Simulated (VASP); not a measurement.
These are PBE GGA, VASP's PBE PAW potentials (set 64) (plane waves; VASP) values and carry that method's errors.

The input files of a VASP run:

### KPOINTS
```
K-points
0
Gamma
6 4 1
```

### POSCAR
```
YN(110) slab
64.836530
  0.0534932821   0.0000000000   0.0000000000
  0.0000000000   0.0756509270   0.0000000000
  0.0000000000   0.0000000000   0.4999999973
Y N
10 10
Direct
  0.0000000000   0.0000000000   0.2621272105
  0.5000000000   0.5000000000   0.3091813630
  0.0000000000   0.0000000000   0.3674406699
  0.5000000000   0.5000000000   0.4183138566
  0.0000000000   0.0000000000   0.4741082290
  0.5000000000   0.5000000000   0.5258917710
  0.0000000000   0.0000000000   0.5816861434
  0.5000000000   0.5000000000   0.6325593301
  0.0000000000   0.0000000000   0.6908186370
  0.5000000000   0.5000000000   0.7378727895
  0.5000000000   0.0000000000   0.3076713237
  0.0000000000   0.5000000000   0.2644751714
  0.5000000000   0.0000000000   0.4179047949
  0.0000000000   0.5000000000   0.3682140972
  0.5000000000   0.0000000000   0.5255679553
  0.0000000000   0.5000000000   0.4744320447
  0.5000000000   0.0000000000   0.6317859028
  0.0000000000   0.5000000000   0.5820952051
  0.5000000000   0.0000000000   0.7355248286
  0.0000000000   0.5000000000   0.6923286763
```

**INCAR**
```
LVHAR = .TRUE.
LDIPOL = .TRUE.
LREAL = Auto
LASPH = .TRUE.   ! aspherical one-centre terms
LMAXMIX = 4   ! l cut-off of mixed one-centre charges
LWAVE = .FALSE.
GGA = PE
ISMEAR = 0
NELM = 100
ENCUT = 450
IDIPOL = 3
LCHARG = .FALSE.
DIPOL = 0.5 0.5 0.5
SYSTEM = YN(110) slab
EDIFF = 1E-6   ! SCF stop (eV)
PREC = Normal
NELMIN = 4
ALGO = Normal
LORBIT = 11   ! lm-projected
SIGMA = 0.05   ! width (eV)
```

POTCAR, in this order: Y_sv N (PBE.64 set). Program: vasp_std. Read from the step before: WAVECAR.

Output

File OSZICAR:
```
       N       E                     dE             d eps       ncg     rms          rms(c)
DAV:   1    -0.177764248630E+03   -0.17776E+03   -0.53296E-05  2632   0.242E-02    0.137E-02
DAV:   2    -0.177764243247E+03    0.53834E-05   -0.13993E-05  2288   0.129E-02    0.558E-03
DAV:   3    -0.177764242003E+03    0.12436E-05   -0.29688E-06  2080   0.704E-03    0.344E-03
DAV:   4    -0.177764241844E+03    0.15939E-06   -0.64567E-07  1640   0.285E-03
   1 F= -.17776424E+03 E0= -.17776424E+03  d E =-.561429E-10
```

OUTCAR:
```
------------------------ aborting loop because EDIFF is reached ----------------------------------------
  FORCE on cell =-STRESS in cart. coord.  units (eV):
  Direction    XX          YY          ZZ          XY          YZ          ZX
  --------------------------------------------------------------------------------------
  Total        6.2674188    -11.4149866     -2.3906532      0.0000000      0.0000000      0.0000000
  in kB       18.2077595    -33.1621895     -6.9451937      0.0000000      0.0000000      0.0000000
  external PRESSURE =      -7.2998746 kB  Pullay stress =       0.0000000 kB
  volume of cell :      551.50
      direct lattice vectors                 reciprocal lattice vectors
     3.468318786  0.000000000  0.000000000     0.288324131  0.000000000  0.000000000
     0.000000000  4.904943598  0.000000000     0.000000000  0.203875943  0.000000000
     0.000000000  0.000000000 32.418264827     0.000000000  0.000000000  0.030846808
 POSITION                                       TOTAL-FORCE (eV/Angst)
 -----------------------------------------------------------------------------------
      0.00000      0.00000      8.49771         0.000000      0.000000      0.027821
      1.73416      2.45247     10.02312         0.000000      0.000000      0.064204
      0.00000      0.00000     11.91179         0.000000      0.000000     -0.056236
      1.73416      2.45247     13.56101         0.000000      0.000000      0.119775
      0.00000      0.00000     15.36977         0.000000      0.000000     -0.044249
      1.73416      2.45247     17.04850         0.000000      0.000000      0.044249
      0.00000      0.00000     18.85726         0.000000      0.000000     -0.119775
      1.73416      2.45247     20.50648         0.000000      0.000000      0.056236
      0.00000      0.00000     22.39514         0.000000      0.000000     -0.064204
      1.73416      2.45247     23.92056         0.000000      0.000000     -0.027821
      1.73416      0.00000      9.97417         0.000000      0.000000     -0.009188
      0.00000      2.45247      8.57383         0.000000      0.000000     -0.007719
      1.73416      0.00000     13.54775         0.000000      0.000000     -0.110056
      0.00000      2.45247     11.93686         0.000000      0.000000      0.059973
      1.73416      0.00000     17.03800         0.000000      0.000000     -0.062262
      0.00000      2.45247     15.38026         0.000000      0.000000      0.062262
      1.73416      0.00000     20.48140         0.000000      0.000000     -0.059973
      0.00000      2.45247     18.87052         0.000000      0.000000      0.110056
      1.73416      0.00000     23.84444         0.000000      0.000000      0.007719
      0.00000      2.45247     22.44409         0.000000      0.000000      0.009188
 -----------------------------------------------------------------------------------
    total drift:                                0.000000      0.000000     -0.000000
  FREE ENERGIE OF THE ION-ELECTRON SYSTEM (eV)
  ---------------------------------------------------
  free  energy   TOTEN  =      -177.7642418440 eV

  energy  without entropy=     -177.7642418440  energy(sigma->0) =     -177.76424184

 total charge

# of ion       s       p       d       f       tot
--------------------------------------------------
    1        2.208   6.374   1.127   0.079   9.787
    2        2.203   6.557   1.146   0.107  10.012
    3        2.191   6.497   1.039   0.086   9.813
    4        2.193   6.531   1.069   0.094   9.887
    5        2.191   6.519   1.048   0.090   9.848
    6        2.191   6.519   1.048   0.090   9.848
    7        2.193   6.531   1.069   0.094   9.887
    8        2.191   6.497   1.039   0.086   9.813
    9        2.203   6.557   1.146   0.107  10.012
   10        2.208   6.374   1.127   0.079   9.787
   11        1.253   2.407   0.000   0.000   3.660
   12        1.264   2.348   0.000   0.000   3.613
   13        1.250   2.398   0.000   0.000   3.647
   14        1.252   2.384   0.000   0.000   3.636
   15        1.250   2.392   0.000   0.000   3.642
   16        1.250   2.392   0.000   0.000   3.642
   17        1.252   2.384   0.000   0.000   3.636
   18        1.250   2.398   0.000   0.000   3.647
   19        1.264   2.348   0.000   0.000   3.613
   20        1.253   2.407   0.000   0.000   3.660
--------------------------------------------------
tot         34.509  88.811  10.857   0.913 135.090
```
(Selected blocks of OUTCAR.)

The run did not end as a converged relaxation.  At this cut-off the stress carries a Pulay error, which pulls relaxed volumes low.

The cell is a thin slab with vacuum, built from YN (rock salt): (110) face.
